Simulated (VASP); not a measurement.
Level of theory: PBEsol GGA, VASP's PBE PAW potentials (set 64) (plane waves; VASP).

The input files of a VASP run:

**POSCAR**
```
InP
1
    4.0853635514     0.0000000000     0.0000000000
    0.0000000000     4.0853635514     0.0000000000
    0.0000000000     0.0000000000     5.9799016201
In P
2 2
Direct
  0.0000000000   0.0000000000   0.0000000000
  0.5000000000   0.5000000000   0.5000000000
  0.5000000000   0.0000000000   0.2500000000
  0.0000000000   0.5000000000   0.7500000000
```

### KPOINTS
```
Automatic mesh
0
Gamma
5 5 4
0 0 0
```

INCAR:
```
SYSTEM=InP
PREC=Accurate; ENCUT=500; LREAL=.FALSE.
LASPH=.TRUE.
EDIFF=1E-6; NELM=100; ALGO=Normal
LMAXMIX=4
ISMEAR=0; SIGMA=0.05
GGA=PS
IBRION=2; NSW=30; ISIF=3
EDIFFG=-0.01
LWAVE=.FALSE.; LCHARG=.FALSE.
LATTICE_CONSTRAINTS=.FALSE. .FALSE. .TRUE.
```

POTCAR, in this order: In_d P (PBE.64 set). Program: vasp_std.

What VASP printed:

### OSZICAR
```
       N       E                     dE             d eps       ncg     rms          rms(c)
DAV:   1     0.295015049889E+03    0.29502E+03   -0.16201E+04   792   0.180E+03
DAV:   2     0.107156635574E+02   -0.28430E+03   -0.27977E+03   798   0.422E+02
DAV:   3    -0.179569879132E+02   -0.28673E+02   -0.28346E+02  1000   0.151E+02
DAV:   4    -0.190356246935E+02   -0.10786E+01   -0.10772E+01   948   0.309E+01
DAV:   5    -0.190962566221E+02   -0.60632E-01   -0.60625E-01  1268   0.635E+00    0.794E+00
DAV:   6    -0.183338840376E+02    0.76237E+00   -0.16701E+00  1086   0.198E+01    0.450E+00
DAV:   7    -0.182743335275E+02    0.59551E-01   -0.62810E-01  1242   0.564E+00    0.154E+00
DAV:   8    -0.182669353517E+02    0.73982E-02   -0.82895E-02  1158   0.364E+00    0.567E-01
DAV:   9    -0.182661697743E+02    0.76558E-03   -0.13005E-02  1110   0.190E+00    0.226E-01
DAV:  10    -0.182661635096E+02    0.62647E-05   -0.10858E-03  1182   0.412E-01    0.130E-01
DAV:  11    -0.182662047588E+02   -0.41249E-04   -0.40354E-04  1238   0.190E-01    0.108E-01
DAV:  12    -0.182662049422E+02   -0.18343E-06   -0.31222E-05   894   0.398E-02    0.340E-02
DAV:  13    -0.182662059373E+02   -0.99513E-06   -0.42917E-06   792   0.111E-02
   1 F= -.18266206E+02 E0= -.18266206E+02  d E =-.182662E+02
```

File OUTCAR:
```
------------------------ aborting loop because EDIFF is reached ----------------------------------------
  FORCE on cell =-STRESS in cart. coord.  units (eV):
  Direction    XX          YY          ZZ          XY          YZ          ZX
  --------------------------------------------------------------------------------------
  Total        1.1068187      1.1068187      0.0012806      0.0000000      0.0000000      0.0000000
  in kB       17.7677168     17.7677168      0.0205572      0.0000000      0.0000000      0.0000000
  external PRESSURE =      11.8519969 kB  Pullay stress =       0.0000000 kB
  volume of cell :       99.81
      direct lattice vectors                 reciprocal lattice vectors
     4.085363551  0.000000000  0.000000000     0.244776257  0.000000000  0.000000000
     0.000000000  4.085363551  0.000000000     0.000000000  0.244776257  0.000000000
     0.000000000  0.000000000  5.979901620     0.000000000  0.000000000  0.167226831
  FREE ENERGIE OF THE ION-ELECTRON SYSTEM (eV)
  ---------------------------------------------------
  free  energy   TOTEN  =       -18.2662059373 eV

  energy  without entropy=      -18.2662059373  energy(sigma->0) =      -18.26620594

 reached required accuracy - stopping structural energy minimisation
```
(Selected blocks of OUTCAR.)

The compound is InP in the zinc blende structure. This cell is a film held at an in-plane strain of -2 % and -2 %.
